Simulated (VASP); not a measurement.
These are optB86b-vdW, VASP's PBE PAW potentials (set 64) (plane waves; VASP) values and carry that method's errors.

VASP input:

### POSCAR
```
PtTe2
1
    2.0161625355    -3.4920955624     0.0000000000
    2.0161625355     3.4920955624     0.0000000000
    0.0000000000     0.0000000000     5.1534140381
Te Pt
2 1
Direct
  0.3333330000   0.6666670000   0.2625390990
  0.6666670000   0.3333330000   0.7374609010
  0.0000000000   0.0000000000   0.0000000000
```

INCAR:
```
AGGAC=0.0
ALGO=Normal
EDIFF=1E-7
EDIFFG=-0.01
ENCUT=520
GGA=MK
IBRION=2
ISIF=4
ISMEAR=1
LASPH=.True.
LCHARG=.False.
LMAXMIX=6
LREAL=.False.
LUSE_VDW=.True.
LWAVE=.False.
NELM=100
NSW=30
PARAM1=0.1234
PARAM2=1.0
PREC=Accurate
SIGMA=0.1
SYSTEM=PtTe2
```

KPOINTS:
```
Automatic mesh
0
Gamma
9 9 6
0 0 0
```

POTCAR, in this order: Te Pt (PBE.64 set). Program: vasp_std.

The resulting files:

### OSZICAR
```
       N       E                     dE             d eps       ncg     rms          rms(c)
DAV:   1     0.114380921044E+03    0.11438E+03   -0.93920E+03  1884   0.125E+03
DAV:   2    -0.360680210945E+01   -0.11799E+03   -0.11487E+03  2386   0.218E+02
DAV:   3    -0.791274017786E+01   -0.43059E+01   -0.42808E+01  2294   0.446E+01
DAV:   4    -0.796787680486E+01   -0.55137E-01   -0.55128E-01  2492   0.541E+00
DAV:   5    -0.796864043809E+01   -0.76363E-03   -0.76363E-03  2336   0.528E-01    0.135E+01
DAV:   6    -0.771858072530E+01    0.25006E+00   -0.23789E+00  1909   0.143E+01    0.904E+00
DAV:   7    -0.761874611527E+01    0.99835E-01   -0.61552E-01  1916   0.795E+00    0.382E+00
DAV:   8    -0.759629504760E+01    0.22451E-01   -0.64439E-02  2014   0.228E+00    0.974E-01
DAV:   9    -0.759422419817E+01    0.20708E-02   -0.10051E-02  2091   0.944E-01    0.392E-01
DAV:  10    -0.759432438647E+01   -0.10019E-03   -0.14512E-03  2176   0.267E-01    0.839E-02
DAV:  11    -0.759431443659E+01    0.99499E-05   -0.18667E-04  2112   0.106E-01    0.647E-02
DAV:  12    -0.759431774705E+01   -0.33105E-05   -0.10075E-05  2182   0.230E-02    0.390E-02
DAV:  13    -0.759431524781E+01    0.24992E-05   -0.78000E-06  2049   0.238E-02    0.835E-03
DAV:  14    -0.759431505371E+01    0.19410E-06   -0.16285E-06  2238   0.950E-03    0.867E-04
DAV:  15    -0.759431508189E+01   -0.28183E-07   -0.52135E-08  1175   0.182E-03
   1 F= -.75943151E+01 E0= -.75943919E+01  d E =-.759432E+01
       N       E                     dE             d eps       ncg     rms          rms(c)
DAV:   1    -0.759971468278E+01   -0.53996E-02   -0.27754E-01  1895   0.330E+00    0.394E-01
DAV:   2    -0.759977308074E+01   -0.58398E-04   -0.78630E-03  2035   0.606E-01    0.159E-01
DAV:   3    -0.759963314853E+01    0.13993E-03   -0.25919E-04  2622   0.122E-01    0.977E-02
DAV:   4    -0.759958394285E+01    0.49206E-04   -0.14834E-04  2105   0.896E-02    0.292E-02
DAV:   5    -0.759958419052E+01   -0.24767E-06   -0.18893E-05  1930   0.306E-02    0.995E-03
DAV:   6    -0.759958401603E+01    0.17449E-06   -0.10606E-06  2329   0.842E-03    0.528E-03
DAV:   7    -0.759958393115E+01    0.84880E-07   -0.87532E-08  1049   0.278E-03
   2 F= -.75995839E+01 E0= -.75997613E+01  d E =-.526885E-02
       N       E                     dE             d eps       ncg     rms          rms(c)
DAV:   1    -0.760081327086E+01   -0.12293E-02   -0.17119E-01  1902   0.260E+00    0.302E-01
DAV:   2    -0.760086327932E+01   -0.50008E-04   -0.48555E-03  2042   0.473E-01    0.125E-01
DAV:   3    -0.760077677799E+01    0.86501E-04   -0.15470E-04  2609   0.942E-02    0.774E-02
DAV:   4    -0.760074589373E+01    0.30884E-04   -0.89120E-05  2091   0.699E-02    0.216E-02
DAV:   5    -0.760074597591E+01   -0.82186E-07   -0.11075E-05  1958   0.226E-02    0.754E-03
DAV:   6    -0.760074586002E+01    0.11590E-06   -0.46393E-07  2287   0.517E-03    0.421E-03
DAV:   7    -0.760074580241E+01    0.57606E-07   -0.64687E-08   972   0.228E-03
   3 F= -.76007458E+01 E0= -.76009978E+01  d E =-.643072E-02
       N       E                     dE             d eps       ncg     rms          rms(c)
DAV:   1    -0.760074959978E+01   -0.37398E-05   -0.44083E-04  1902   0.132E-01    0.146E-02
DAV:   2    -0.760074996901E+01   -0.36923E-06   -0.12563E-05  2056   0.240E-02    0.665E-03
DAV:   3    -0.760074988577E+01    0.83237E-07   -0.36316E-07  2174   0.460E-03
   4 F= -.76007499E+01 E0= -.76009983E+01  d E =-.643480E-02
       N       E                     dE             d eps       ncg     rms          rms(c)
DAV:   1    -0.760098914497E+01   -0.23918E-03   -0.95306E-03  1874   0.703E-01    0.753E-02
DAV:   2    -0.760087538228E+01    0.11376E-03   -0.32435E-04  2098   0.142E-01    0.426E-02
DAV:   3    -0.760085234611E+01    0.23036E-04   -0.50374E-05  2210   0.607E-02    0.192E-02
DAV:   4    -0.760084588797E+01    0.64581E-05   -0.18285E-05  2140   0.331E-02    0.123E-02
DAV:   5    -0.760084573942E+01    0.14855E-06   -0.20775E-06  1986   0.112E-02    0.241E-03
DAV:   6    -0.760084574912E+01   -0.96979E-08   -0.11709E-07  1077   0.272E-03
   5 F= -.76008457E+01 E0= -.76010889E+01  d E =-.958633E-04
```

### OUTCAR
```
------------------------ aborting loop because EDIFF is reached ----------------------------------------
  FORCE on cell =-STRESS in cart. coord.  units (eV):
  Direction    XX          YY          ZZ          XY          YZ          ZX
  --------------------------------------------------------------------------------------
  Total        1.0368016      1.0368013      0.9929783      0.0000000      0.0000000      0.0000000
  in kB       22.8912521     22.8912464     21.9236909      0.0000000      0.0000000      0.0000000
  external PRESSURE =      22.5687298 kB  Pullay stress =       0.0000000 kB
  volume of cell :       72.57
      direct lattice vectors                 reciprocal lattice vectors
     2.023498905 -3.504802474  0.000000000     0.247096749 -0.142661392  0.000000000
     2.023498905  3.504802474 -0.000000000     0.247096749  0.142661392 -0.000000000
    -0.000000000  0.000000000  5.116113563     0.000000000  0.000000000  0.195460868
  FREE ENERGIE OF THE ION-ELECTRON SYSTEM (eV)
  ---------------------------------------------------
  free  energy   TOTEN  =        -7.6008457491 eV

  energy  without entropy=       -7.6015751210  energy(sigma->0) =       -7.60108887

 reached required accuracy - stopping structural energy minimisation
```
(Selected blocks of OUTCAR.)

**CONTCAR**
```
PtTe2
   1.00000000000000
     2.0234989048426373   -3.5048024737197054    0.0000000000000000
     2.0234989048426373    3.5048024737197054   -0.0000000000000000
    -0.0000000000000000    0.0000000000000000    5.1161135627871319
  Te              Pt
     2     1
Direct
     0.3333330000000032    0.6666669999999968    0.2666280677296184
     0.6666669999999968    0.3333330000000032    0.7333719322703814
     0.0000000000000000    0.0000000000000000    0.0000000000000000
```

The compound is PtTe2 in the 1T layered structure. This cell is one point of a volume scan, at 0.97 of the reference volume. Symmetry was kept, so distortions that lower it aren't found.
